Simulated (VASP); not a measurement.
# NaAu2 (P1) in VASP: further runs, part 2 of 2

VASP 6.6.1.

## 3. Single point, PBE

Input file INCAR:

```
SYSTEM = NaAu2
PREC = Accurate ; ENCUT = 520
EDIFF = 1E-6 ; ISMEAR = -1
SIGMA = 0.1 ; LREAL = .FALSE.
LASPH = .TRUE. ; NELM = 100
ALGO = Normal ; ISIF = 2
LWAVE = .FALSE. ; LCHARG = .FALSE.
GGA = PE ; NBANDS = 38
```

Input file KPOINTS:

```
Automatic mesh
0
G
  3 3 3
  0 0 0
```

Input file POSCAR:

```
NaAu2
1.0
   -0.0037780000      3.9108020000      3.9664600000
    3.9336500000      0.0120820000      3.9506000000
    3.9554380000      3.9167300000     -0.0097060000
Na Au
2 4
Direct
    1.0118266739      1.0169495864     -0.0452230725
    0.2221560060      0.2347447408      0.2581376969
    0.5897671277      0.6424087985      0.6281599585
    0.1408739343      0.6221936787      0.6226223385
    0.6294765123      0.6198998312      0.1197898163
    0.6173786010      0.1493856001      0.6204695385
```

Potentials or basis: VASP PAW PBE potentials, release 64 (Na_pv, Au).

Launch:

```
cat potpaw_PBE.64/Na_pv/POTCAR potpaw_PBE.64/Au/POTCAR > POTCAR
mpirun -np 1 vasp_std > vasp.out
```

OUTCAR:

```text
SYSTEM = NaAu2
   PREC = Accurate
   ENCUT = 520
   EDIFF = 1E-6
   ISMEAR = -1
   LREAL = .FALSE.
   LASPH = .TRUE.
   NELM = 100
   ISIF = 2
   GGA = PE

 ion  position               nearest neighbor table
   1  0.012  0.017  0.955-   3 3.05   6 3.14   4 3.15   4 3.19
   2  0.222  0.235  0.258-   6 3.10   4 3.11   5 3.13   3 3.14
   3  0.590  0.642  0.628-   4 2.57   6 2.70   5 2.79   5 2.79   6 2.89   4 3.00   1 3.05   2 3.14

[... 777 lines left out ...]
  -------------------------------------------------------------------------------------
  Total        2.7541576      3.3207829      3.3220878     -0.2611992      0.7676907      0.0405254
  in kB       36.0978805     43.5244597     43.5415635     -3.4234565     10.0618816      0.5311534
  external PRESSURE =      41.0546345 kB  Pullay stress =       0.0000000 kB

 VOLUME and BASIS-vectors are now :
 -----------------------------------------------------------------------------
  energy-cutoff  :      520.00
  volume of cell :      122.24
      direct lattice vectors                 reciprocal lattice vectors
    -0.003778000  3.910802000  3.966460000    -0.126582104  0.128144446  0.125647105
     3.933650000  0.012082000  3.950600000     0.127399834 -0.128345005  0.126665394
     3.955438000  3.916730000 -0.009706000     0.125997529  0.127760430 -0.125847664

 POSITION                                       TOTAL-FORCE (eV/Angst)
 -----------------------------------------------------------------------------------
      3.84319      3.78606      0.10460         0.261720      0.135497     -0.242802
      1.94361      1.88270      1.80605         0.019989      0.014188      0.324581
      5.00943      4.77456      4.87109         0.564505      1.284038      1.663376
      4.90970      2.99709      3.01077         0.976844     -1.830538     -1.326051
      2.90991      2.93843      4.94461        -0.378951     -0.580657      0.556646
      3.03953      4.84646      3.03295        -1.444107      0.977473     -0.975750
 -----------------------------------------------------------------------------------
    total drift:                               -0.000489     -0.000158      0.000438

  FREE ENERGIE OF THE ION-ELECTRON SYSTEM (eV)
  ---------------------------------------------------
  free  energy   TOTEN  =       -16.9624033083 eV

  energy  without entropy=      -16.8144153387  energy(sigma->0) =      -16.88840932
```

OSZICAR:

```text
N       E                     dE             d eps       ncg     rms          rms(c)
DAV:   1     0.516017516945E+03    0.51602E+03   -0.27434E+04  1064   0.167E+03
DAV:   2     0.195486566310E+02   -0.49647E+03   -0.47201E+03  1102   0.418E+02
DAV:   3    -0.174693415740E+02   -0.37018E+02   -0.35631E+02  1184   0.113E+02
DAV:   4    -0.184813735572E+02   -0.10120E+01   -0.10064E+01  1160   0.188E+01
DAV:   5    -0.185042098409E+02   -0.22836E-01   -0.22834E-01  1292   0.293E+00    0.138E+01
DAV:   6    -0.170382442218E+02    0.14660E+01   -0.56019E+00  1130   0.127E+01    0.997E+00
DAV:   7    -0.169864780831E+02    0.51766E-01   -0.98471E-02  1154   0.175E+00    0.549E+00
DAV:   8    -0.169622879008E+02    0.24190E-01   -0.21415E-02  1210   0.881E-01    0.288E-01
DAV:   9    -0.169623385760E+02   -0.50675E-04   -0.99141E-04  1166   0.196E-01    0.939E-02
DAV:  10    -0.169623919738E+02   -0.53398E-04   -0.17216E-04  1178   0.891E-02    0.255E-02
DAV:  11    -0.169624007004E+02   -0.87266E-05   -0.16690E-05  1184   0.335E-02    0.850E-03
DAV:  12    -0.169624030985E+02   -0.23981E-05   -0.58483E-06  1184   0.162E-02    0.308E-03
DAV:  13    -0.169624033083E+02   -0.20981E-06   -0.51524E-07   782   0.419E-03
   1 F= -.16962403E+02 E0= -.16888409E+02  d E =-.147988E+00
```

stdout:

```text
POSCAR found type information on POSCAR NaAu
 POSCAR found :  2 types and       6 ions
 scaLAPACK will be used
 LDA part: xc-table for (Slater+PW92), standard interpolation
 POSCAR, INCAR and KPOINTS ok, starting setup
 FFT: planning ... GRIDC
 FFT: planning ... GRID_SOFT
 FFT: planning ... GRID
 WAVECAR not read
 entering main loop
```

Run time: 67 s. Hardware: 1 thread of Intel Xeon Platinum 8259CL at 2.50GHz (Skylake/Cascade Lake), shared host; peak memory 0.26 GiB.

Results:

```
Free energy            : -16.9624 eV
Pressure               : 4.1 GPa
Largest force          : 2.462 eV/Å
Band gap on the k mesh : none (metal or under the smearing width)
```

Forces on the atoms (eV/Å):
```
Na   0.262  0.135 -0.243
Na   0.020  0.014  0.325
Au   0.565  1.284  1.663
Au   0.977 -1.831 -1.326
Au  -0.379 -0.581  0.557
Au  -1.444  0.977 -0.976
```

Caveat: the k mesh is coarse (spacing up to 0.46 Å⁻¹), so the values aren't converged; forces of over 1 eV/Å show positions far from the minimum, so gaps and moduli don't describe the material at rest. The run has no spin-orbit coupling, so splittings on Au are missing.

## 4. Single point, PBE

Input file INCAR:

```
ALGO = Normal
EDIFF = 1E-6
ENCUT = 520
GGA = PE
ISIF = 2
ISMEAR = -1
LASPH = True
LCHARG = True
LELF = True
LREAL = False
LVHAR = True
LWAVE = False
NBANDS = 38
NELM = 100
PREC = Accurate
SIGMA = 0.1
```

Input file KPOINTS:

```
k-points
0
Gamma
  3 3 3
```

Input file POSCAR:

```
NaAu2
1.0
   -0.0037780000      3.9108020000      3.9664600000
    3.9336500000      0.0120820000      3.9506000000
    3.9554380000      3.9167300000     -0.0097060000
Na Au
2 4
Direct
    1.0163009236      1.0258602913     -0.0591769483
    0.2123805993      0.2357061268      0.2574465756
    0.5885901201      0.6487385464      0.6283401005
    0.1438510445      0.6122484754      0.6256172525
    0.6324205477      0.6167715229      0.1135775567
    0.6159266264      0.1469967500      0.6245298764
```

Launch:

```
cat potpaw_PBE.64/Na_pv/POTCAR potpaw_PBE.64/Au/POTCAR > POTCAR
mpirun -np 1 vasp_std > vasp.out
```

Run time: 81 s. Hardware: 1 thread of Intel Xeon Platinum 8259CL at 2.50GHz (Skylake/Cascade Lake), shared host; peak memory 0.26 GiB.

The run converged. Its results:

- Free energy: -16.9433 eV
- Pressure: 4.2 GPa
- Largest force: 2.363 eV/Å
- Band gap on the k mesh: none (metal or under the smearing width)

Forces on the atoms (eV/Å):
```
Na   0.279  0.162 -0.370
Na  -0.014  0.071  0.364
Au   0.134  0.919  1.371
Au   1.038 -1.865 -1.015
Au   0.019 -0.229  0.333
Au  -1.454  0.943 -0.681
```

Stress tensor (GPa, compression positive):
```
 3.71 -0.53 -0.12
-0.53  4.60  1.03
-0.12  1.03  4.22
```

Levels at points of the mesh, in eV from the Fermi level:
```tsv
k point	band 27	band 28	band 29	band 30	band 31	band 32
(0.00, 0.00, 0.00)	-2.09	-0.39	0.43	0.49	0.52	2.53
```

Caveat: the k mesh is coarse (spacing up to 0.46 Å⁻¹), so the values aren't converged; forces of over 1 eV/Å show positions far from the minimum, so gaps and moduli don't describe the material at rest. The run has no spin-orbit coupling, so splittings on Au are missing.
